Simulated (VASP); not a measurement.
These are PBEsol GGA, VASP's PBE PAW potentials (set 64) (plane waves; VASP 6.6.1) values and carry that method's errors.

VASP ran on this input.

File POSCAR:
```
BeI2
1
   -3.1221092426     5.7622721599     3.0017602928
    3.1221092426    -5.7622721599     3.0017602928
    3.1221092426     5.7622721599    -3.0017602928
Be I
2 4
Direct
  0.2500000000   0.2500000000   0.0000000000
  0.7500000000   0.7500000000   0.0000000000
  0.6156464893   0.2864220727   0.9020685621
  0.3843535107   0.7135779273   0.0979314379
  0.8843535107   0.7864220727   0.6707755834
  0.1156464893   0.2135779273   0.3292244166
```

**KPOINTS**
```
Automatic mesh
0
Gamma
6 6 6
0 0 0
```

INCAR:
```
SYSTEM = BeI2
PREC = Accurate; ENCUT = 400; LREAL = F
LASPH = T
EDIFF = 1E-7; NELM = 100; ALGO = Normal
LMAXMIX = 4
ISMEAR = -5
GGA = PS
ISIF = 2
LWAVE = F; LCHARG = T; LORBIT = 11
NEDOS = 601
LEFG = T
```

POTCAR, in this order: Be I (PBE.64 set). Program: vasp_std.

Without a dispersion term in the relaxation, distances and binding between the weakly bound layers, chains or molecules are unreliable, and so is what depends on them.

Question: Estimate the energy per atom (σ→0).

Answer: 
```
Property                       Result
---------------------  --------------
energy per atom (σ→0)  -3.045 eV/atom
```

OSZICAR:
```
...
DAV:   9    -0.182687331402E+02   -0.40321E-03   -0.10357E-03  2180   0.209E-01    0.159E-01
DAV:  10    -0.182688061154E+02   -0.72975E-04   -0.49161E-04  2132   0.115E-01    0.177E-02
DAV:  11    -0.182688336426E+02   -0.27527E-04   -0.73150E-05  2340   0.437E-02    0.182E-02
DAV:  12    -0.182688418413E+02   -0.81987E-05   -0.78915E-06  2156   0.161E-02    0.825E-03
DAV:  13    -0.182688449907E+02   -0.31495E-05   -0.37792E-06  2168   0.105E-02    0.368E-03
DAV:  14    -0.182688452006E+02   -0.20991E-06   -0.50671E-07  2200   0.360E-03    0.125E-03
DAV:  15    -0.182688452589E+02   -0.58309E-07   -0.30857E-08  1440   0.102E-03
   1 F= -.18268845E+02 E0= -.18268845E+02  d E =0.000000E+00
```

The structure comes from a computed database's BeI2 entry (Ibam). It was relaxed first.
